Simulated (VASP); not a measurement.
Calculation: PBEsol GGA, VASP's PBE PAW potentials (set 64) (plane waves; VASP).

The input files of a VASP run:

File POSCAR:
```
MgSe
1
   -0.0000000000     2.7238224524     2.7238224524
    2.7238224524    -0.0000000000     2.7238224524
    2.7238224524     2.7238224524    -0.0000000000
Mg Se
1 1
Direct
  0.0000000000   0.0000000000   0.0000000000
  0.5000000000   0.5000000000   0.5000000000
```

INCAR:
```
! general
SYSTEM  = MgSe
PREC    = Accurate
ENCUT   = 480
LREAL   = .FALSE.
LASPH   = .TRUE.

! electronic loop
EDIFF   = 1E-7
NELM    = 100
ALGO    = Normal
LMAXMIX = 4

! smearing
ISMEAR  = 0
SIGMA   = 0.05

! functional
GGA     = PS

! ions
ISIF    = 2

! output
LWAVE   = .FALSE.
LCHARG  = .FALSE.
```

File KPOINTS:
```
Automatic mesh
0
gamma
8 8 8
```

POTCAR, in this order: Mg Se (PBE.64 set). Program: vasp_std.

Output

**OUTCAR**
```
 ion  position               nearest neighbor table
   1  0.000  0.000  0.000-   2 2.72   2 2.72   2 2.72   2 2.72   2 2.72   2 2.72
   2  0.500  0.500  0.500-   1 2.72   1 2.72   1 2.72   1 2.72   1 2.72   1 2.72
  LATTYP: Found a face centered cubic cell.
 ALAT       =     5.4476449048
 Subroutine PRICEL returns:
 Original cell was already a primitive cell.
 Subroutine GETGRP returns: Found 48 space group operations
The static configuration has the point symmetry O_h .
The dynamic configuration has the point symmetry O_h .
 Subroutine INISYM returns: Found 48 space group operations
 Subroutine IBZKPT returns following result:
 Found     29 irreducible k-points:

 Following reciprocal coordinates:
            Coordinates               Weight
  0.000000  0.000000  0.000000      1.000000
  0.125000  0.000000  0.000000      8.000000
  0.250000  0.000000  0.000000      8.000000
  0.375000  0.000000  0.000000      8.000000
  0.500000  0.000000  0.000000      4.000000
  0.125000  0.125000  0.000000      6.000000
  0.250000  0.125000  0.000000     24.000000
  0.375000  0.125000  0.000000     24.000000
  0.500000  0.125000  0.000000     24.000000
 -0.375000  0.125000  0.000000     24.000000
 -0.250000  0.125000  0.000000     24.000000
 -0.125000  0.125000  0.000000     12.000000
  0.250000  0.250000  0.000000      6.000000
  0.375000  0.250000  0.000000     24.000000
  0.500000  0.250000  0.000000     24.000000
 -0.375000  0.250000  0.000000     24.000000
 -0.250000  0.250000  0.000000     12.000000
  0.375000  0.375000  0.000000      6.000000
  0.500000  0.375000  0.000000     24.000000
 -0.375000  0.375000  0.000000     12.000000
  0.500000  0.500000  0.000000      3.000000
  0.375000  0.250000  0.125000     24.000000
  0.500000  0.250000  0.125000     48.000000
 -0.375000  0.250000  0.125000     24.000000
...
```

File OSZICAR:
```
       N       E                     dE             d eps       ncg     rms          rms(c)
DAV:   1     0.217890485240E+02    0.21789E+02   -0.34131E+03   464   0.752E+02
DAV:   2    -0.744887997371E+01   -0.29238E+02   -0.28287E+02   600   0.951E+01
DAV:   3    -0.840256441357E+01   -0.95368E+00   -0.95368E+00   536   0.241E+01
DAV:   4    -0.840574534097E+01   -0.31809E-02   -0.31809E-02   728   0.163E+00
DAV:   5    -0.840574735041E+01   -0.20094E-05   -0.20094E-05   568   0.349E-02    0.292E+00
DAV:   6    -0.815416745837E+01    0.25158E+00   -0.51615E-01   504   0.332E+00    0.184E+00
DAV:   7    -0.810818266001E+01    0.45985E-01   -0.21084E-01   592   0.223E+00    0.878E-01
DAV:   8    -0.810588417240E+01    0.22985E-02   -0.71626E-03   536   0.590E-01    0.191E-01
DAV:   9    -0.810585080448E+01    0.33368E-04   -0.11241E-04   616   0.784E-02    0.118E-01
DAV:  10    -0.810584818153E+01    0.26230E-05   -0.10171E-04   544   0.513E-02    0.209E-02
DAV:  11    -0.810584655026E+01    0.16313E-05   -0.70729E-06   544   0.146E-02    0.620E-03
DAV:  12    -0.810584660453E+01   -0.54271E-07   -0.36262E-07   592   0.393E-03
   1 F= -.81058466E+01 E0= -.81058466E+01  d E =-.309565E-12
```

**OUTCAR**
```
------------------------ aborting loop because EDIFF is reached ----------------------------------------
  FORCE on cell =-STRESS in cart. coord.  units (eV):
  Direction    XX          YY          ZZ          XY          YZ          ZX
  --------------------------------------------------------------------------------------
  Total        0.0046144      0.0046144      0.0046144      0.0000000      0.0000000     -0.0000000
  in kB        0.1829174      0.1829174      0.1829174      0.0000000      0.0000000     -0.0000000
  external PRESSURE =       0.1829174 kB  Pullay stress =       0.0000000 kB
  volume of cell :       40.42
      direct lattice vectors                 reciprocal lattice vectors
     0.000000000  2.723822452  2.723822452    -0.183565562  0.183565562  0.183565562
     2.723822452  0.000000000  2.723822452     0.183565562 -0.183565562  0.183565562
     2.723822452  2.723822452  0.000000000     0.183565562  0.183565562 -0.183565562
 POSITION                                       TOTAL-FORCE (eV/Angst)
 -----------------------------------------------------------------------------------
      0.00000      0.00000      0.00000         0.000000      0.000000      0.000000
      2.72382      2.72382      2.72382        -0.000000     -0.000000     -0.000000
 -----------------------------------------------------------------------------------
    total drift:                                0.000000      0.000000      0.000000
  FREE ENERGIE OF THE ION-ELECTRON SYSTEM (eV)
  ---------------------------------------------------
  free  energy   TOTEN  =        -8.1058466045 eV

  energy  without entropy=       -8.1058466045  energy(sigma->0) =       -8.10584660
```
(Selected blocks of OUTCAR.)

The compound is MgSe in the rock salt structure. It was relaxed first.
